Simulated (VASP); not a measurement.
The cell holds one Bi2Te3 (tetradymite) monolayer, with vacuum along c. Ionisation potential and electron affinity count from the cell's own band edges, surface states included.

Here is the system:

```xyz
5
Lattice="4.3598 0.0000 0.0000 -2.1799 3.7757 0.0000 0.0000 0.0000 23.6935" Properties=species:S:1:pos:R:3 pbc="T T T"
Bi     0.0000     2.5172     9.7968
Bi    -2.1799     3.7757    13.8967
Te     0.0000     0.0000     8.0576
Te     2.1799     1.2586    11.8467
Te     0.0000     2.5172    15.6358
```

Computed with PBE GGA with D3 dispersion (Becke-Johnson damping), VASP's PBE PAW potentials (set 64) (plane waves; VASP). Run with 400 eV cut-off, 12×12×1 Γ-centred mesh, Gaussian smearing of 0.050 eV, potentials Bi_d Te.

**Question.** Predict its energy to cut it from the bulk, per area, ionisation potential, electron affinity.

**Answer.** 
```yaml
energy_to_cut_it_from_the_bulk_per_area: 28.1 meV/Å²
ionisation_potential: 5.41 eV
electron_affinity: 4.35 eV
```

The cell is a sheet with vacuum, built from Bi2Te3 (tetradymite).
